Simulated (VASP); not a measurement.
OSZICAR of a VASP run on N:

File OSZICAR:
```
       N       E                     dE             d eps       ncg     rms           ort
SDA:   1    -0.528595061413E+01   -0.52860E+01    0.00000E+00     8   0.493E-01   0.000E+00
CGA:   2    -0.530251593612E+01   -0.16565E-01   -0.16545E-01     8   0.227E-01   0.167E-03
CGA:   3    -0.530765080424E+01   -0.51349E-02   -0.51347E-02     8   0.258E-02   0.280E-04
CGA:   4    -0.530837423341E+01   -0.72343E-03   -0.72328E-03     8   0.598E-03   0.477E-05
CGA:   5    -0.530853369956E+01   -0.15947E-03   -0.15989E-03     8   0.100E-03  -0.928E-05
CGA:   6    -0.530856152503E+01   -0.27825E-04   -0.28083E-04     8   0.181E-04  -0.433E-05
CGA:   7    -0.530856765576E+01   -0.61307E-05   -0.61642E-05     8   0.539E-05  -0.262E-06
CGA:   8    -0.530856957435E+01   -0.19186E-05   -0.19071E-05     8   0.114E-05   0.101E-06
CGA:   9    -0.530857001714E+01   -0.44278E-06   -0.47830E-06     8   0.276E-06  -0.223E-06
   1 F= -.53085700E+01 E0= -.53085700E+01  d E =-.984163E-31  mag=     3.0000
```

Question: Which electronic solver shows in the log?

Answer: It is steepest descent (the opening step of the all-band solvers) and then all-band conjugate gradients (ALGO = All or Conjugate). The INCAR had ALGO = All.

Question: How was spin treated?

Answer: Collinear spin (ISPIN = 2): the summary line carries one mag value, 3.00 μB in the cell.

Question: Can the final energy be trusted as converged?

Answer: Self-consistency was reached. It stopped with EDIFF = 1E-6, NELM = 200 (TPSS meta-GGA, plane waves, VASP's PBE PAW potentials (set 64)).

The cell is a free atom in a box. The total moment is imposed (NUPDOWN) at 3 μB, which is that of nitrogen's quartet ground state, with three unpaired 2p electrons.
